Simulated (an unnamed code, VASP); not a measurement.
# Ta2CF2 (Ta2CF2 MXene bilayer, AA): VASP beside the unnamed code

One calculation is typed for both programs; each brings its own data sets. How far apart do they land? Of the first pair: The structure shown is the start of the unnamed-code relaxation below; VASP solves that cell, so the two are compared at the walk's first step.

Calculated with the unnamed code; plane waves, with VASP 6.6.1 beside it; PBE with D3(BJ).

## Step 1: Set-up

The cell holds 10 atoms: 4 F, 4 Ta and 2 C. Its edges and angles: a = 3.226 Å, b = 3.226 Å, c = 54.371 Å, α = 90.0°, β = 90.0°, γ = 120.0°. Vacuum lies along c.

## Step 2: unnamed code: relaxation, PBE with D3(BJ)

The unnamed code runs on its default PAW (the set named soft_2) files.

The two programs are compared at the cell with which this relaxation starts, whose forces are those of its first step.

File input.yaml:

```yaml
crystal:
  lattice:
    - [3.22608, 0.0, 0.0]
    - [-1.61304, 2.7938672346, 0.0]
    - [0.0, 0.0, 54.371500067]
  atoms:
    - { symbol: F, position: [0.3333333333, 0.6666666667, 0.3926689529] }
    - { symbol: Ta, position: [0.6666666667, 0.3333333333, 0.4105082584] }
    - { symbol: C, position: [0.0, 0.0, 0.4339198843] }
    - { symbol: Ta, position: [0.3333333333, 0.6666666667, 0.4573315101] }
    - { symbol: F, position: [0.6666666667, 0.3333333333, 0.4751708156] }
    - { symbol: F, position: [0.3333333333, 0.6666666667, 0.5248291844] }
    - { symbol: Ta, position: [0.6666666667, 0.3333333333, 0.5426684899] }
    - { symbol: C, position: [0.0, 0.0, 0.5660801157] }
    - { symbol: Ta, position: [0.3333333333, 0.6666666667, 0.5894917416] }
    - { symbol: F, position: [0.6666666667, 0.3333333333, 0.6073310471] }
  periodic: [true, true, false]
kpoints:
  mp_grid: { grid: [12, 12, 1] }
hamiltonian:
  xc: pbe
  dispersion: d3bj
scf:
  occupations: { method: fermi_dirac, width: 0.05 }
  convergence: { dr2_threshold: 1.0e-09 }
relax:
  f_tol: 0.004
  max_steps: 90
  cell: {}
output:
  write_potential: true
  write_density: true
  volumetric_format: npy
```

Launch:

```bash
$ dft run input.yaml --threads 4 --pin off --max-ram 6144MiB --backend cpu --events-out ev --progress --plain --runs-dir out
```

Numbers of over 12 decimals in the logs are rounded to 6 here.

Output:

```text
Warning: relax.cell: scf.convergence.dr2_threshold = 1e-9 eV is looser than the 2.12922743223e-10 eV advised for a relaxation that steers and ends on the stress (1e-10 eV for each atom of the cell: 10, times the square of relax.cell.stress_2d_tol = 0.05 N/m over 21.7 Å (the atoms' height at the walk's start and 5 Å past either face), 2.307e-2 GPa, over a crystal's default 0.05). What an SCF threshold leaves in a stress goes as its square root, and in the free energy as the threshold itself, and one threshold admits the most on a small cell: [figures from the program's tests cut] Set scf.convergence.dr2_threshold to 2.12922743223e-10 eV or tighter. [rest of the remark cut]
Engine: dft, x86_64-unknown-linux-gnu
Pseudopotentials: kind: paw
Pseudopotential: F, paw, valence charge 7, recommended cutoff 420 eV (normal), F.paw
Pseudopotential: Ta, paw, valence charge 13, recommended cutoff 420 eV (normal), Ta.paw
Pseudopotential: C, paw, valence charge 4, recommended cutoff 420 eV (normal), C.paw
Functional definition: PBE
  parameter kappa = 0.804
  parameter beta = 0.066725
  exchange = pbe_x(kappa = kappa, mu = beta*pi^2/3)
  correlation = pbe_c(beta = beta)
Crystal: 10 atoms, lattice volume = 490.063 Å³
Basis set: ecut = 420 eV, 9733 PW (Γ), exchange–correlation on 48×48×750 points (8 copies of the dense FFT grid, shifted against one another)
Bands: 54, of which v1, the nominal top of the filled ones, is band 44 counted from 1 (43 counted from 0)
Symmetry: 12 space group operations
Space group: P-3m1 (ITA 164), of the structure as read, at distance tolerance 7.9e-5 Å
k-points: 19 of 144
Non-local potential: F, projectors of the file, l = 0: 2, l = 1: 2, l = 2: 1
Non-local potential: Ta, projectors of the file, l = 0: 3, l = 1: 2, l = 2: 2, l = 3: 1
Non-local potential: C, projectors of the file, l = 0: 2, l = 1: 2, l = 2: 1
PAW form: soft (Blöchl's): semilocal exchange-correlation on the pseudo side does not see the compensation charge
PAW one-centre angular grid: F, 110 points (default); XC on 64 Gauss nodes
PAW one-centre angular grid: Ta, 590 points (default); XC on 64 Gauss nodes
PAW one-centre angular grid: C, 110 points (default); XC on 64 Gauss nodes
Initial density: superposition of atomic densities (neutral atoms: chi_scale 0, normalization atom), corrected by the library's trained network
Initial wavefunctions: pseudopotential atomic-orbital guess
Functional: x = pbe(κ = 0.804, μ = 0.219515), c = pbe(β = 0.066725)
SCF iter   1: F=—  HF=-43465.889975 eV  |F-HF|=—  |Δ(HF+E_count)|=         —  Δρ=4.20e-3  dr2=5.97e-1  ethr=1.77e-3  ⟨swp⟩=12.8  Hψ=6727  notcnv=0
preconditioner: auto → LDOS  [metal: Δε(μ)=0.025 eV  Ē_g=8.832 eV  σ=0.050 eV  W_gap=0.13  n_scr=34 (ndim 8)  ℏωp=11.6 eV  f_vac=0.733  D(μ)=6.37/eV (n_scr^D=26)  β→1.0]
SCF iter   2: F=—  HF=-43465.854971 eV  |F-HF|=—  |Δ(HF+E_count)|=   3.50e-2  Δρ=3.13e-3  dr2=1.78e-1  ethr=6.79e-4  ⟨swp⟩=4.7  Hψ=2474  notcnv=0  defer=15
SCF iter   3: F=—  HF=-43465.843104 eV  |F-HF|=—  |Δ(HF+E_count)|=   1.19e-2  Δρ=7.09e-4  dr2=1.10e-2  ethr=2.03e-4  ⟨swp⟩=3.6  Hψ=2091  notcnv=0  defer=15
SCF iter   4: F=—  HF=-43465.844053 eV  |F-HF|=—  |Δ(HF+E_count)|=   9.49e-4  Δρ=5.09e-4  dr2=2.74e-3  ethr=1.25e-5  ⟨swp⟩=3.2  Hψ=2259  notcnv=0  defer=15
SCF iter   5: F=—  HF=-43465.843872 eV  |F-HF|=—  |Δ(HF+E_count)|=   1.81e-4  Δρ=1.63e-4  dr2=3.91e-4  ethr=3.11e-6  ⟨swp⟩=3.4  Hψ=2126  notcnv=0  defer=15
SCF iter   6: F=—  HF=-43465.843953 eV  |F-HF|=—  |Δ(HF+E_count)|=   8.12e-5  Δρ=7.94e-5  dr2=1.34e-4  ethr=4.44e-7  ⟨swp⟩=3.2  Hψ=1940  notcnv=0  defer=15
SCF iter   7: F=—  HF=-43465.843964 eV  |F-HF|=—  |Δ(HF+E_count)|=   1.09e-5  Δρ=6.68e-5  dr2=2.47e-5  ethr=1.53e-7  ⟨swp⟩=3.7  Hψ=2344  notcnv=0  defer=15
SCF iter   8: F=—  HF=-43465.844002 eV  |F-HF|=—  |Δ(HF+E_count)|=   3.83e-5  Δρ=1.39e-5  dr2=2.00e-6  ethr=2.81e-8  ⟨swp⟩=3.1  Hψ=1898  notcnv=0  defer=15
SCF iter   9: F=—  HF=-43465.843626 eV  |F-HF|=—  |Δ(HF+E_count)|=   3.76e-4  Δρ=3.99e-6  dr2=1.01e-7  ethr=2.27e-9  ⟨swp⟩=3.2  Hψ=2164  notcnv=0  defer=15
SCF iter  10: F=—  HF=-43465.843626 eV  |F-HF|=—  |Δ(HF+E_count)|=   3.81e-7  Δρ=2.14e-6  dr2=5.56e-8  ethr=1.15e-10  ⟨swp⟩=3.9  Hψ=2591  notcnv=0  defer=15
SCF iter  11: F=—  HF=-43465.843626 eV  |F-HF|=—  |Δ(HF+E_count)|=   7.20e-9  Δρ=8.91e-7  dr2=4.89e-9  ethr=6.31e-11  ⟨swp⟩=3.5  Hψ=2155  notcnv=0  defer=15
[...]
SCF iter   2: F=—  HF=-43471.271790 eV  |F-HF|=—  |Δ(HF+E_count)|=   3.60e-4  Δρ=3.16e-6  dr2=2.75e-8  ethr=1.50e-11  ⟨swp⟩=6.9  Hψ=4686  notcnv=0
SCF iter   3: F=-43471.271790 eV  HF=-43471.271790 eV  |F-HF|=3.78e-9  |Δ(HF+E_count)|=   9.75e-9  Δρ=4.95e-7  dr2=4.23e-10  ethr=1.14e-12  ⟨swp⟩=19.3  Hψ=11779  notcnv=0
SCF 9 converged in 3 iterations: F = -43471.271790 eV  dr2 = 4.23e-10
relax step   9: F+E_penalty+E_count = -43471.27178975 eV  Δ(F+E_penalty+E_count) = +2.679e-4 eV  max|allowed force component| = 3.569e-3 eV/Å  Δτ_max = 0.0000 Å  P = -0.042 N/m  Ω = 478.125 Å³  fix = [c, alpha, beta]  reactions: c -0.000 N/m  stress off target by 4.23e-2 N/m on what of the cell is left free  SCF on the basis re-selected at this cell (its energy is not comparable with the rows above)  (3 SCF iters)
basis re-selected at this cell: Δ(F+E_penalty+E_count) = +2.679e-4 eV, ΔP = -0.004 N/m vs the last step (what re-selecting the basis moved, of the pressure what is left beyond the Pulay correction that the steps carried, after the strain that the cell walked since its last selection, with what the two solves' SCF thresholds leave and, on support functions, any second-order correction that the steps lacked; it is no m [...]
WARN: The output density's exchange-correlation potential varies sharply where the density is thin. Do not read a vacuum level from v_tot or v_xc, or from such a field of the output density. On a cell that repeats whose density bears no net charge and no dipole along the vacuum's axis use v_es (v_loc + v_h of the components); under efield.dipole_correction with no amplitude use v_es + v_field, which holds any externa [...]
SCF converged after 3 iterations
Free energy (F): -43471.271790 eV
Harris-Foulkes:  -43471.271790 eV  (|F-HF|=3.78e-9)
Internal energy: -43471.253557 eV  (E = F + TS)
E sigma→0 (E₀):  -43471.262673 eV
Entropy (-TS):   -0.018233 eV (-1.823 meV/atom)
Fermi energy:    -3.792250 eV
--- Per-component energies (eV) ---
  E_band       = -2284.471290
  E_kinetic    = 2480.538994
  E_local      = -726485.002609  (includes V_loc(G=0)·N_el)
  E_nonlocal   = 407.908484
  E_hartree    = 361696.516629
  E_xc         = -1293.082138
  E_vxc        = -1349.671937  (∫ρ·V_xc dr)
  E_paw        = -34588.204909  (= ΣΔE_a)
  E_vpaw       = -731.288189  (= ΣTr[D̂ρ^β])
  E_aug_tail   = 0.008936  (compensation charges beyond the density's cutoff)
  E_ewald      = 354312.474947
  E_disp       = -2.411892  (pairwise vdW)
  E_smearing   = -0.018233  (= −TS)
  E_closure    = -0.000000  (closes the sum)
  Σ components = -43471.271790   (vs F -43471.271790, Δ=0.00e0)
--- Forces (eV/Å), atoms counted from 1 ---
  atom   1  F     -0.00000000    -0.00000000    -0.00027385
  atom   2  Ta    -0.00000000     0.00000000     0.00136717
  atom   3  C      0.00000000    -0.00000000    -0.00356922
  atom   4  Ta     0.00000000    -0.00000000     0.00249956
  atom   5  F      0.00000000     0.00000000     0.00001742
  atom   6  F      0.00000000    -0.00000000    -0.00001742
  atom   7  Ta     0.00000000     0.00000000    -0.00249956
  atom   8  C      0.00000000     0.00000000     0.00356922
  atom   9  Ta     0.00000000    -0.00000000    -0.00136717
  atom  10  F      0.00000000     0.00000000     0.00027385
  max |Σ_I F_I| component: 3.95e-17 eV/Å
--- 2D stress c σ (N/m, compression-positive) ---
       -0.042319      -0.000000       0.000000
       -0.000000      -0.042319      -0.000000
        0.000000      -0.000000      -0.000000
  P = ½ c Tr σ = -0.0423 N/m
--- Band table (eV; the first three rows and the last of 19) ---
  k-point 0: bands = [... 40 lower, -5.5819, -5.5819, -5.5760, -5.5760, -4.4439, -4.3856, -3.3001, -3.1242, ... 6 higher]
  k-point 1: bands = [... 40 lower, -5.8231, -5.8140, -5.4207, -5.4131, -4.4113, -4.3548, -3.0386, -2.8155, ... 6 higher]
  k-point 2: bands = [... 40 lower, -6.3419, -6.3332, -4.9621, -4.9529, -4.3202, -4.2909, -3.1820, -3.0134, ... 6 higher]
  k-point 18: bands = [... 40 lower, -5.0122, -4.9970, -4.5176, -4.5176, -4.4482, -4.4482, -1.8189, -1.8093, ... 6 higher]
  the weakly bound empty levels are not read free of the cell's end (no_gap_told)
--- Relaxed structure (7 steps of the walk, 7 accepted, 2 SCFs on fresh bases) ---
  F+E_penalty+E_count = -43471.27178975 eV   max|allowed force component| = 3.569e-3 eV/Å   (the final SCF, on the basis selected at the relaxed cell)
  cell:  # Å, volume = 478.1245 Å³
    - [3.186541, 0, 0]
    - [-1.593271, 2.759626, 0]
    - [0, 0, 54.371500067]
  atoms:
    - { symbol: F, position: [0.333333, 0.666667, 0.388691] }
    - { symbol: Ta, position: [0.666667, 0.333333, 0.414550] }
    - { symbol: C, position: [4.37904850432823e-19, 0, 0.434622] }
    - { symbol: Ta, position: [0.333333, 0.666667, 0.454704] }
    - { symbol: F, position: [0.666667, 0.333333, 0.480271] }
    - { symbol: F, position: [0.333333, 0.666667, 0.519729] }
    - { symbol: Ta, position: [0.666667, 0.333333, 0.545296] }
    - { symbol: C, position: [-4.37904850432833e-19, 0, 0.565378] }
    - { symbol: Ta, position: [0.333333, 0.666667, 0.585450] }
    - { symbol: F, position: [0.666667, 0.333333, 0.611309] }
```

Run time: 28 s. Hardware: 4 threads of AMD EPYC 9R45 (Zen 5), shared host; peak memory 1.4 GiB.

[end of part 1 of 2]

[Lines on the potential files, build, host, timing and source positions are cut from VASP's logs without a mark.]

[Logs are printed without paths, hosts, clocks, repeated set-up lines and the standing remarks that a program may print on its own settings, such as how far it seeks lower states.]

[Hosts, paths, dates, database ids (printed as entryN), source tags and the programs' standing remarks are cut or masked in the printed files.]

[VASP runs that did not converge can be left out without a line of their own.]
